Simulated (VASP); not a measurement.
OSZICAR of a VASP run on Mg$_{2}$Ge (antifluorite):

**OSZICAR**
```
       N       E                     dE             d eps       ncg     rms          rms(c)
DAV:   1     0.817973297328E+02    0.81797E+02   -0.91673E+03   945   0.244E+03
DAV:   2    -0.364551124806E+00   -0.82162E+02   -0.79492E+02   965   0.436E+02
DAV:   3    -0.100111178690E+02   -0.96466E+01   -0.95868E+01  1110   0.979E+01
DAV:   4    -0.102672363696E+02   -0.25612E+00   -0.25603E+00  1065   0.171E+01
DAV:   5    -0.102722356427E+02   -0.49993E-02   -0.49992E-02  1108   0.260E+00    0.376E+00
DAV:   6    -0.979438249902E+01    0.47785E+00   -0.60213E-01  1105   0.452E+00    0.198E+00
DAV:   7    -0.967863732055E+01    0.11575E+00   -0.30928E-01  1140   0.382E+00    0.525E-01
DAV:   8    -0.967558454638E+01    0.30528E-02   -0.15115E-02  1095   0.213E+00    0.125E-01
DAV:   9    -0.967527075996E+01    0.31379E-03   -0.91846E-04  1165   0.618E-01    0.254E-02
DAV:  10    -0.967526292679E+01    0.78332E-05   -0.51349E-05  1015   0.797E-02    0.654E-03
DAV:  11    -0.967526364110E+01   -0.71430E-06   -0.44884E-06  1140   0.311E-02
   1 F= -.29350052E+01 E0= -.29350282E+01  d E =-.293501E+01
       N       E                     dE             d eps       ncg     rms          rms(c)
DAV:   1    -0.135069933186E+02   -0.38317E+01   -0.51650E+01  1105   0.117E+02    0.133E+01
DAV:   2    -0.969748570042E+01    0.38095E+01   -0.79935E+00  1075   0.712E+01    0.585E+00
DAV:   3    -0.882215958373E+01    0.87533E+00   -0.49708E-01  1085   0.113E+01    0.227E+00
DAV:   4    -0.868133081665E+01    0.14083E+00   -0.61711E-02   930   0.295E+00    0.841E-01
DAV:   5    -0.868038720960E+01    0.94361E-03   -0.42733E-03  1125   0.140E+00    0.215E-01
DAV:   6    -0.868021385072E+01    0.17336E-03   -0.27656E-04  1144   0.230E-01    0.584E-02
DAV:   7    -0.868019581195E+01    0.18039E-04   -0.10796E-04  1175   0.208E-01    0.989E-03
DAV:   8    -0.868019582954E+01   -0.17593E-07   -0.46916E-06  1030   0.326E-02
   2 F= -.29618314E+01 E0= -.29617910E+01  d E =-.268262E-01
       N       E                     dE             d eps       ncg     rms          rms(c)
DAV:   1    -0.102771623048E+02   -0.15970E+01   -0.14599E+01  1140   0.856E+01    0.555E+00
DAV:   2    -0.949721173803E+01    0.77995E+00   -0.12614E+00  1075   0.200E+01    0.281E+00
DAV:   3    -0.928689851055E+01    0.21031E+00   -0.28483E-01  1110   0.888E+00    0.801E-01
DAV:   4    -0.926479068841E+01    0.22108E-01   -0.22938E-02  1080   0.256E+00    0.307E-01
DAV:   5    -0.926397328839E+01    0.81740E-03   -0.81361E-04  1123   0.285E-01    0.124E-01
DAV:   6    -0.926394439085E+01    0.28898E-04   -0.12553E-04  1110   0.230E-01    0.307E-02
DAV:   7    -0.926393907963E+01    0.53112E-05   -0.10268E-05  1120   0.443E-02    0.673E-03
DAV:   8    -0.926393808202E+01    0.99761E-06   -0.27182E-06   785   0.341E-02
   3 F= -.30847744E+01 E0= -.30846708E+01  d E =-.149769E+00
```

**Question.** Which electronic solver shows in the log?

**Answer.** It is blocked Davidson (ALGO = Normal, or the opening steps of other solvers). The INCAR had ALGO = Normal.

**Question.** Can the final energy be trusted as converged?

**Answer.** The run converged. It stopped with EDIFF = 1E-6, NELM = 100, NSW = 40 and EDIFFG = -0.02 after 3 ionic steps (LDA (Ceperley-Alder, Perdew-Zunger), plane waves, VASP's LDA PAW potentials (set 64)). Energy and stress use the plane-wave basis of the starting cell.

The compound is Mg2Ge in the antifluorite structure. This run relaxes it under an external pressure of 20 GPa. Symmetry was kept, so distortions that lower it aren't found.
